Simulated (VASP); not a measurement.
Computed with PBE GGA, VASP's PBE PAW potentials (set 64) (plane waves; VASP 6.6.1).

A VASP calculation is set up with these files.

### POSCAR
```
ZrS2
1
    1.7142191125    -2.9691147375     0.0000000000
    1.7142191125     2.9691147375    -0.0000000000
   -0.0000000000    -0.0000000000     5.1927863272
Zr S
1 2
Direct
  1.0000000000   0.0000000000   0.0000000000
  0.3333330000   0.6666670000   0.2890929876
  0.6666670000   0.3333330000   0.7109070124
```

INCAR:
```
# general
SYSTEM   =  ZrS2
PREC     =  Accurate
ENCUT    =  500
LREAL    =  .FALSE.
LASPH    =  .TRUE.

# electronic loop
EDIFF    =  1E-6
NELM     =  100
ALGO     =  Normal
LMAXMIX  =  4

# smearing
ISMEAR   =  1
SIGMA    =  0.1

# functional
GGA      =  PE

# ions
IBRION   =  2
NSW      =  40
ISIF     =  3
EDIFFG   =  -0.02
PSTRESS  =  200

# output
LWAVE    =  .FALSE.
LCHARG   =  .FALSE.
```

### KPOINTS
```
Automatic mesh
0
Gamma
10 10 6
0 0 0
```

POTCAR, in this order: Zr_sv S (PBE.64 set). Program: vasp_std.

Output

**OSZICAR**
```
       N       E                     dE             d eps       ncg     rms          rms(c)
DAV:   1     0.170829888713E+03    0.17083E+03   -0.12499E+04  2304   0.139E+03
DAV:   2    -0.134189920091E+02   -0.18425E+03   -0.18172E+03  3000   0.321E+02
DAV:   3    -0.219446629344E+02   -0.85257E+01   -0.84932E+01  3944   0.644E+01
DAV:   4    -0.221194416087E+02   -0.17478E+00   -0.17476E+00  3176   0.824E+00
DAV:   5    -0.221228419852E+02   -0.34004E-02   -0.34003E-02  3704   0.943E-01    0.217E+01
DAV:   6    -0.206748899392E+02    0.14480E+01   -0.63423E+00  2824   0.147E+01    0.107E+01
DAV:   7    -0.205975681650E+02    0.77322E-01   -0.79902E-01  3088   0.515E+00    0.421E+00
DAV:   8    -0.206079391568E+02   -0.10371E-01   -0.12412E-01  3192   0.220E+00    0.137E+00
DAV:   9    -0.206061250021E+02    0.18142E-02   -0.18767E-02  2984   0.101E+00    0.416E-01
DAV:  10    -0.206062670819E+02   -0.14208E-03   -0.13887E-03  3264   0.297E-01    0.105E-01
DAV:  11    -0.206062643326E+02    0.27493E-05   -0.24731E-04  3008   0.961E-02    0.431E-02
DAV:  12    -0.206062731218E+02   -0.87892E-05   -0.49455E-05  3200   0.544E-02    0.139E-02
DAV:  13    -0.206062730029E+02    0.11890E-06   -0.23270E-06  2264   0.109E-02
   1 F= -.14007804E+02 E0= -.14007807E+02  d E =-.140078E+02
       N       E                     dE             d eps       ncg     rms          rms(c)
DAV:   1    -0.205915413918E+02    0.14732E-01   -0.49080E-02  2392   0.201E+00    0.343E-01
DAV:   2    -0.205907625659E+02    0.77883E-03   -0.35195E-03  2832   0.426E-01    0.131E-01
DAV:   3    -0.205905321378E+02    0.23043E-03   -0.72009E-04  2984   0.230E-01    0.449E-02
DAV:   4    -0.205905220927E+02    0.10045E-04   -0.14420E-04  3656   0.732E-02    0.407E-02
DAV:   5    -0.205905317292E+02   -0.96366E-05   -0.98364E-06  3480   0.213E-02    0.171E-02
DAV:   6    -0.205905372714E+02   -0.55421E-05   -0.12709E-05  3696   0.222E-02    0.534E-03
DAV:   7    -0.205905380380E+02   -0.76668E-06   -0.41803E-07  1384   0.541E-03
   2 F= -.14008013E+02 E0= -.14008018E+02  d E =-.209211E-03
       N       E                     dE             d eps       ncg     rms          rms(c)
DAV:   1    -0.205902929309E+02    0.24434E-03   -0.12041E-05  2424   0.318E-02    0.495E-03
DAV:   2    -0.205902927118E+02    0.21912E-06   -0.68817E-07  1512   0.614E-03
   3 F= -.14008013E+02 E0= -.14008018E+02  d E =-.209302E-03
       N       E                     dE             d eps       ncg     rms          rms(c)
DAV:   1    -0.205976178113E+02   -0.73249E-02   -0.29566E-02  2320   0.148E+00    0.224E-01
DAV:   2    -0.205973085809E+02    0.30923E-03   -0.25412E-03  2936   0.344E-01    0.898E-02
DAV:   3    -0.205972482771E+02    0.60304E-04   -0.27591E-04  2928   0.106E-01    0.459E-02
DAV:   4    -0.205972353561E+02    0.12921E-04   -0.46657E-05  3664   0.485E-02    0.215E-02
DAV:   5    -0.205972341184E+02    0.12377E-05   -0.57469E-06  3248   0.172E-02    0.119E-02
DAV:   6    -0.205972329492E+02    0.11692E-05   -0.16350E-06  1544   0.108E-02    0.157E-03
DAV:   7    -0.205972330840E+02   -0.13473E-06   -0.37253E-07  1224   0.462E-03
   4 F= -.14008015E+02 E0= -.14008022E+02  d E =-.169048E-05
       N       E                     dE             d eps       ncg     rms          rms(c)
DAV:   1    -0.205939728722E+02    0.32601E-02   -0.71665E-03  2320   0.731E-01    0.111E-01
DAV:   2    -0.205938981137E+02    0.74759E-04   -0.61173E-04  2904   0.170E-01    0.439E-02
DAV:   3    -0.205938828711E+02    0.15243E-04   -0.66338E-05  2944   0.523E-02    0.228E-02
DAV:   4    -0.205938804080E+02    0.24631E-05   -0.11256E-05  3648   0.237E-02    0.108E-02
DAV:   5    -0.205938813048E+02   -0.89678E-06   -0.10883E-06  1392   0.851E-03
   5 F= -.14008078E+02 E0= -.14008084E+02  d E =-.646507E-04
```

OUTCAR:
```
------------------------ aborting loop because EDIFF is reached ----------------------------------------
  FORCE on cell =-STRESS in cart. coord.  units (eV):
  Direction    XX          YY          ZZ          XY          YZ          ZX
  --------------------------------------------------------------------------------------
  Total        6.5826096      6.5826105      6.5657065      0.0000000     -0.0000000      0.0000000
  in kB      199.9030137    199.9030400    199.3896942      0.0000000     -0.0000000      0.0000000
  external PRESSURE =      -0.2680840 kB  Pullay stress =     200.0000000 kB
  volume of cell :       52.76
      direct lattice vectors                 reciprocal lattice vectors
     1.711026098 -2.963584329  0.000000000     0.292222311 -0.168714619 -0.000000000
     1.711026098  2.963584329 -0.000000000     0.292222311  0.168714619  0.000000000
    -0.000000000 -0.000000000  5.202180546     0.000000000  0.000000000  0.192227085
 POSITION                                       TOTAL-FORCE (eV/Angst)
 -----------------------------------------------------------------------------------
     -0.00000     -0.00000      0.00000         0.000000      0.000000      0.000000
      1.71103      0.98786      1.50586        -0.000000     -0.000000      0.006322
      1.71103     -0.98786      3.69632         0.000000      0.000000     -0.006322
 -----------------------------------------------------------------------------------
    total drift:                                0.000000      0.000000      0.000000
  FREE ENERGIE OF THE ION-ELECTRON SYSTEM (eV)
  ---------------------------------------------------
  free  energy   TOTEN  =       -20.5938813048 eV

  energy  without entropy=      -20.5938981556  energy(sigma->0) =      -20.59388692
  enthalpy is  TOTEN    =       -14.0080780404 eV   P V=        6.5858032643

 reached required accuracy - stopping structural energy minimisation
```
(Selected blocks of OUTCAR.)

### CONTCAR
```
ZrS2
   1.00000000000000
     1.7110260977154252   -2.9635843292743562    0.0000000000000000
     1.7110260977154252    2.9635843292743562   -0.0000000000000000
    -0.0000000000000000   -0.0000000000000000    5.2021805461033503
  Zr              S
     1     2
Direct
     0.0000000000000000    0.0000000000000000    0.0000000000000000
     0.3333330000000032    0.6666669999999968    0.2894665749408273
     0.6666669999999968    0.3333330000000032    0.7105334250591726
```

### OUTCAR
```
 val. band max:        8.0928528748   @ k =   0.5000   0.0000   0.5000

 cond. band min:       8.2410956589   @ k =   0.0000   0.4000   0.3333


 Fermi energy:         8.2377529739

 k-point     1 :       0.0000    0.0000    0.0000
  band No.  band energies     occupation
      1     -40.6732      2.00000
      2     -18.8888      2.00000
      3     -18.5817      2.00000
      4     -18.5817      2.00000
      5      -6.2277      2.00000
      6      -3.4188      2.00000
      7       1.9502      2.00000
      8       4.9072      2.00000
      9       4.9072      2.00000
     10       7.9795      2.00159
     11       7.9795      2.00159
     12       8.6074     -0.00000
     13       9.5744     -0.00000
     14       9.5744     -0.00000
     15       9.7297     -0.00000
     16      12.1667      0.00000

 k-point     2 :       0.1000    0.0000    0.0000
  band No.  band energies     occupation
      1     -40.6685      2.00000
      2     -18.8764      2.00000
      3     -18.6355      2.00000
      4     -18.5929      2.00000
      5      -6.0870      2.00000
      6      -3.4735      2.00000
      7       2.1363      2.00000
      8       4.8004      2.00000
      9       4.9750      2.00000
     10       7.1086      2.00000
     11       7.5746      2.00000
     12       8.2659      0.54446
     13       9.4767     -0.00000
     14       9.9372     -0.00000
     15       9.9719     -0.00000
     16      12.3055      0.00000

 k-point     3 :       0.2000    0.0000    0.0000
  band No.  band energies     occupation
      1     -40.6561      2.00000
      2     -18.8445      2.00000
      3     -18.7725      2.00000
      4     -18.6220      2.00000
      5      -5.6966      2.00000
      6      -3.6175      2.00000
      7       2.6369      2.00000
      8       4.5601      2.00000
      9       5.1307      2.00000
     10       5.6262      2.00000
     11       6.9237      2.00000
     12       7.4382      2.00000
     13       9.0905     -0.00000
...
```

Without a dispersion term in the relaxation, distances and binding between the weakly bound layers, chains or molecules are unreliable, and so is what depends on them.

The compound is ZrS2 in the 1T layered structure. This run relaxes it under an external pressure of 20 GPa. Symmetry was kept, so distortions that lower it aren't found.
